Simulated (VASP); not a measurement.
# AgPt3 (Fm-3m) in VASP: relaxation of cell and atoms with PBEsol

Aim: the relaxation of cell and atoms of AgPt3 with PBEsol.

All numbers are computed with VASP 6.6.1; they aren't measurements. Logs are shortened: lines on timing, memory, paths and dates and some standing lists are left out, and cuts for length are marked.

## 1. The cell of the first run

Symmetry: Fm-3m, No. 225, cubic system. The conventional cell has a = 6.190 Å, b = 6.190 Å, c = 6.190 Å, α = 90.00°, β = 90.00°, γ = 90.00°. Ag (site symmetry m-3m) has 14 Pt at 2.68 to 3.10 Å within 3.5 Å. Within 3.5 Å of Pt (site symmetry m-3m) lie 8 Pt at 2.68 Å and 6 Ag at 3.10 Å. Within 3.5 Å of Pt (site symmetry -43m) lie 4 Ag at 2.68 Å and 10 Pt at 2.68 to 3.10 Å.

## 2. Relaxation of cell and atoms, PBEsol

The input, INCAR:

```
  PREC = Accurate
  ENCUT = 500
  EDIFF = 1E-7
  ISMEAR = 0
  SIGMA = 0.05
  LREAL = F
  LASPH = T
  NELM = 120
  ALGO = Normal
  ISIF = 3
  LWAVE = F
  LCHARG = F
  GGA = PS
  IBRION = 2
  NSW = 80
  EDIFFG = -0.03
  GGA_COMPAT = F
  NELMIN = 4
```

The input, KPOINTS:

```
Automatic mesh
0
Gamma
  5 5 5
```

The input, POSCAR:

```
AgPt3
1.0
    0.0000000000      3.0950000000      3.0950000000
    3.0950000000      0.0000000000      3.0950000000
    3.0950000000      3.0950000000      0.0000000000
Ag Pt
1 3
Direct
    0.0000000000      0.0000000000      0.0000000000
    0.5000000000      0.5000000000      0.5000000000
    0.2500000000      0.2500000000      0.2500000000
    0.7500000000      0.7500000000      0.7500000000
```

Potentials or basis: VASP PAW PBE potentials, release 64 (Ag, Pt).

Run with:

```sh
cat potpaw_PBE.64/Ag/POTCAR potpaw_PBE.64/Pt/POTCAR > POTCAR
mpirun -np 1 vasp_std > vasp.out
```

OUTCAR:

```text
PREC = Accurate
   ENCUT = 500
   EDIFF = 1E-7
   ISMEAR = 0
   LREAL = F
   LASPH = T
   NELM = 120
   ISIF = 3
   GGA = PS
   IBRION = 2
   NSW = 80
   EDIFFG = -0.03
   NELMIN = 4

 ion  position               nearest neighbor table
   1  0.000  0.000  0.000-   4 2.68   4 2.68   4 2.68   3 2.68   3 2.68   3 2.68   4 2.68   3 2.68
                             2 3.10   2 3.10   2 3.10   2 3.10   2 3.10   2 3.10
   2  0.500  0.500  0.500-   3 2.68   3 2.68   3 2.68   4 2.68   4 2.68   4 2.68   4 2.68   3 2.68
                             1 3.10   1 3.10   1 3.10   1 3.10   1 3.10   1 3.10
   3  0.250  0.250  0.250-   1 2.68   1 2.68   1 2.68   2 2.68   2 2.68   2 2.68   2 2.68   1 2.68
                             4 3.10   4 3.10   4 3.10   4 3.10   4 3.10   4 3.10
   4  0.750  0.750  0.750-   2 2.68   2 2.68   2 2.68   1 2.68   1 2.68   1 2.68   2 2.68   1 2.68
                             3 3.10   3 3.10   3 3.10   3 3.10   3 3.10   3 3.10

  LATTYP: Found a face centered cubic cell.
 ALAT       =     6.1900000000

  Lattice vectors:

 A1 = (   0.0000000000,   3.0950000000,   3.0950000000)
 A2 = (   3.0950000000,   0.0000000000,   3.0950000000)
 A3 = (   3.0950000000,   3.0950000000,   0.0000000000)

Analysis of symmetry for initial positions (statically):
=====================================================================
 Subroutine PRICEL returns:
 Original cell was already a primitive cell.

 Routine SETGRP: Setting up the symmetry group for a
 face centered cubic supercell.

 Subroutine GETGRP returns: Found 48 space group operations
 (whereof 48 operations were pure point group operations)
 out of a pool of 48 trial point group operations.

The static configuration has the point symmetry O_h .

Analysis of symmetry for dynamics (positions and initial velocities):
=====================================================================
 Subroutine PRICEL returns:
 Original cell was already a primitive cell.

 Routine SETGRP: Setting up the symmetry group for a
 face centered cubic supercell.

 Subroutine GETGRP returns: Found 48 space group operations
 (whereof 48 operations were pure point group operations)
 out of a pool of 48 trial point group operations.

The dynamic configuration has the point symmetry O_h .

 Subroutine INISYM returns: Found 48 space group operations
 (whereof 48 operations are pure point group operations),
 and found     1 'primitive' translations

----------------------------------------------------------------------------------------

                                     Primitive cell

  volume of cell :      59.2942

  direct lattice vectors                    reciprocal lattice vectors
     0.000000000  3.095000000  3.095000000    -0.161550889  0.161550889  0.161550889
     3.095000000  0.000000000  3.095000000     0.161550889 -0.161550889  0.161550889
     3.095000000  3.095000000  0.000000000     0.161550889  0.161550889 -0.161550889

  length of vectors
     4.376990976  4.376990976  4.376990976     0.279814347  0.279814347  0.279814347

  position of ions in fractional coordinates (direct lattice)
     0.000000000  0.000000000  0.000000000
     0.500000000  0.500000000  0.500000000
     0.250000000  0.250000000  0.250000000
     0.750000000  0.750000000  0.750000000

  ion indices of the primitive-cell ions
   primitive index   ion index
                 1           1
                 2           2
                 3           3
                 4           4

----------------------------------------------------------------------------------------

 KPOINTS: Automatic mesh

Automatic generation of k-mesh.
 Grid dimensions read from file:
 generate k-points for:    5    5    5

 Generating k-lattice:

  Cartesian coordinates                     Fractional coordinates (reciprocal lattice)
    -0.032310178  0.032310178  0.032310178     0.200000000  0.000000000  0.000000000
     0.032310178 -0.032310178  0.032310178     0.000000000  0.200000000  0.000000000
     0.032310178  0.032310178 -0.032310178     0.000000000  0.000000000  0.200000000

  Length of vectors
     0.055962869  0.055962869  0.055962869

  Shift w.r.t. Gamma in fractional coordinates (k-lattice)
     0.000000000  0.000000000  0.000000000

 Subroutine IBZKPT returns following result:
 ===========================================

 Found     10 irreducible k-points:

 Following reciprocal coordinates:
            Coordinates               Weight
  0.000000  0.000000  0.000000      1.000000
  0.200000  0.000000  0.000000      8.000000
  0.400000  0.000000  0.000000      8.000000
  0.200000  0.200000  0.000000      6.000000
  0.400000  0.200000  0.000000     24.000000
 -0.400000  0.200000  0.000000     24.000000
 -0.200000  0.200000  0.000000     12.000000
  0.400000  0.400000  0.000000      6.000000
 -0.400000  0.400000  0.000000     12.000000
 -0.400000  0.400000  0.200000     24.000000
   k-points           NKPTS =     10   k-points in BZ     NKDIM =     10   number of bands    NBANDS=     24
   number of dos      NEDOS =    301   number of ions     NIONS =      4
   total plane-waves  NPLWV =  32768
   dimension x,y,z NGX =    32 NGY =   32 NGZ =   32
   dimension x,y,z NGXF=    64 NGYF=   64 NGZF=   64
   ions per type =               1   3
   NGX,Y,Z   is equivalent  to a cutoff of  12.15, 12.15, 12.15 a.u.
   NGXF,Y,Z  is equivalent  to a cutoff of  24.31, 24.31, 24.31 a.u.
 SYSTEM =  unknown system
   PREC   = accura    normal or accurate (medium, high low for compatibility)
   ISTART =      0    job   : 0-new  1-cont  2-samecut
   ICHARG =      2    charge: 1-file 2-atom 10-const
   ISPIN  =      1    spin polarized calculation?
   LNONCOLLINEAR =      F non collinear calculations
   LSORBIT =      F    spin-orbit coupling
   LASPH  =      T    aspherical Exc in radial PAW
   ENCUT  =  500.0 eV  36.75 Ry    6.06 a.u.   7.98  7.98  7.98*2*pi/ulx,y,z
   NELM   =    120;   NELMIN=  4; NELMDL= -5     # of ELM steps
   EDIFF  = 0.1E-06   stopping-criterion for ELM
   LREAL  =      F    real-space projection
   EDIFFG = -.3E-01   stopping-criterion for IOM
   NSW    =     80    number of steps for IOM
   IBRION =      2    ionic relax: 0-MD 1-quasi-New 2-CG
   NFREE  =      1    steps in history (QN), initial steepest desc. (CG)
   ISIF   =      3    stress and relaxation
   ISYM   =      2    0-nonsym 1-usesym 2-fastsym
   POTIM  = 0.5000    time-step for ionic-motion
   TEBEG  =    0.0;   TEEND  =   0.0 temperature during run
   PSTRESS=    0.0 pullay stress
   NELECT =      41.0000    total number of electrons
   NUPDOWN=      -1.0000    fix difference up-down
   EMIN   =  10.00;   EMAX   =-10.00  energy-range for DOS
   EFERMI =   0.00;   METHOD = LEGACY
   ISMEAR =     0;   SIGMA  =   0.05  broadening in eV -4-tet -1-fermi 0-gaus
   EFERMI_NEDOS =   21; number of points for ismear=-14 and -15
   IALGO  =     38    algorithm
   IMIX   =      4    mixing-type and parameters
     AMIX     =   0.40;   BMIX     =  1.00
     AMIX_MAG =   1.60;   BMIX_MAG =  1.00
  volume/ion in A,a.u.               =      14.82       100.03
  Fermi-wavevector in a.u.,A,eV,Ry     =   1.447656  2.735674 28.513849  2.095709
  Thomas-Fermi vector in A             =   2.565586
   LORBIT       =      0    0 simple, 1 ext, 2 COOP (PROOUT), +10 PAW based schemes
   GGA     = PS    functional components
   LHFCALC =     F    Hartree Fock is set to
   AEXX    =    0.0000 exact exchange contribution
   IVDW    =     0    specifies the selected vdW correction
   LEPSILON=     F    determine dielectric tensor
   LRPA    =     F    only Hartree local field effects (RPA)
 conjugate gradient relaxation of ions
 non-spin polarized calculation
 Gauss-broadening in eV      SIGMA  =   0.05
  energy-cutoff  :      500.00
  volume of cell :       59.29
 maximum number of plane-waves:      1524
   NGX = 15   NGY = 15   NGZ = 15

--------------------------------------- Ionic step        1  -------------------------------------------

 number of electron      41.0000003 magnetization

 Free energy of the ion-electron system (eV)
  ---------------------------------------------------
  ext. energy  EPLUGINS =         0.00000000
  ---------------------------------------------------
  free energy    TOTEN  =       -23.53378716 eV

  energy without entropy =      -23.52323149  energy(sigma->0) =      -23.52850932

------------------------ aborting loop because EDIFF is reached ----------------------------------------

  FORCE on cell =-STRESS in cart. coord.  units (eV):
  Direction    XX          YY          ZZ          XY          YZ          ZX
  --------------------------------------------------------------------------------------
  -------------------------------------------------------------------------------------
  Total        3.7818576      3.7818576      3.7818576     -0.0000000      0.0000000     -0.0000000
  in kB      102.1889166    102.1889166    102.1889166     -0.0000000      0.0000000     -0.0000000
  external PRESSURE =     102.1889166 kB  Pullay stress =       0.0000000 kB
[... 23 lines left out ...]
  energy  without entropy=      -23.5232314906  energy(sigma->0) =      -23.52850932

--------------------------------------- Ionic step        2  -------------------------------------------

 number of electron      40.9999999 magnetization

 E-fermi :   8.4697     XC(G=0): -12.8192

 val. band max:        8.4578947726   @ k =  -0.4000   0.4000   0.0000
 cond. band min:       8.4744365802   @ k =  -0.4000   0.4000   0.0000
 fundamental gap:      0.0165418077
 Fermi energy:         8.4696735842

 k-point     1 :       0.0000    0.0000    0.0000
  band No.  band energies     occupation
      1       0.0498      2.00000
      2       2.9747      2.00000
      3       2.9747      2.00000
      4       3.9843      2.00000
      5       3.9843      2.00000
      6       3.9843      2.00000
[... 332 lines left out ...]
  energy  without entropy=      -23.5953080206  energy(sigma->0) =      -23.60082427

--------------------------------------- Ionic step        4  -------------------------------------------

 number of electron      40.9999999 magnetization

 Free energy of the ion-electron system (eV)
  ---------------------------------------------------
  ext. energy  EPLUGINS =         0.00000000
  ---------------------------------------------------
  free energy    TOTEN  =       -23.60642870 eV

  energy without entropy =      -23.59540995  energy(sigma->0) =      -23.60091933

 E-fermi :  10.0694     XC(G=0): -13.3770

 val. band max:       10.0693114573   @ k =  -0.4000   0.4000   0.0000
 cond. band min:      10.0837694210   @ k =  -0.4000   0.4000   0.2000
 fundamental gap:      0.0144579638
 Fermi energy:        10.0694146852

 k-point     1 :       0.0000    0.0000    0.0000
  band No.  band energies     occupation
      1       0.7259      2.00000
      2       3.7214      2.00000
      3       3.7214      2.00000
      4       5.0119      2.00000
      5       5.0119      2.00000
      6       5.0119      2.00000
[... 290 lines left out ...]
  FREE ENERGIE OF THE ION-ELECTRON SYSTEM (eV)
  ---------------------------------------------------
  free  energy   TOTEN  =       -23.6064287004 eV

  energy  without entropy=      -23.5954099499  energy(sigma->0) =      -23.60091933

 reached required accuracy - stopping structural energy minimisation
```

It took 63 s on 1 thread of Intel Xeon 8259CL, shared host; peak memory 0.19 GiB.

Results:

| Item | Value |
| --- | --- |
| Free energy | -23.6064 eV |
| Relaxed volume | 15.42 Å³/atom |
| Relaxed cell | a = 4.435 Å, b = 4.435 Å, c = 4.435 Å, α = 60.00°, β = 60.00°, γ = 60.00° |
| Space group after relaxing (to 0.1 Å) | Fm-3m (No. 225) |
| Energy gained by relaxing | 18.2 meV/atom |
| Ionic steps | 4 |
| Pressure after relaxing | 0.0 GPa |
| Band gap on the k mesh | zero (an odd number of electrons rules out a gap without spin polarisation) |

The path:
```
step  energy change (eV)  largest force (eV/Å)  pressure (GPa)  volume (Å³)
   1              0.0000                0.0000           10.22        59.29
   2              0.2868                0.0000          -16.98        67.78
   3             -0.0726                0.0000           -0.32        61.76
   4             -0.0726                0.0000           -0.02        61.68
```

Final structure:
```cif
data_structure
_symmetry_space_group_name_H-M 'P 1'
_symmetry_Int_Tables_number 1
_cell_length_a 4.4349
_cell_length_b 4.4349
_cell_length_c 4.4349
_cell_angle_alpha 60.000
_cell_angle_beta 60.000
_cell_angle_gamma 60.000
_cell_volume 61.68
loop_
_atom_site_label
_atom_site_type_symbol
_atom_site_fract_x
_atom_site_fract_y
_atom_site_fract_z
_atom_site_occupancy
Ag1 Ag 0.00000 0.00000 0.00000 1
Pt1 Pt 0.50000 0.50000 0.50000 1
Pt2 Pt 0.25000 0.25000 0.25000 1
Pt3 Pt 0.75000 0.75000 0.75000 1
```

Caveat: the PAW data sets were made with another functional, which shifts forces and pressure a little; spin-orbit coupling is left out, which moves the levels of the heavy elements.
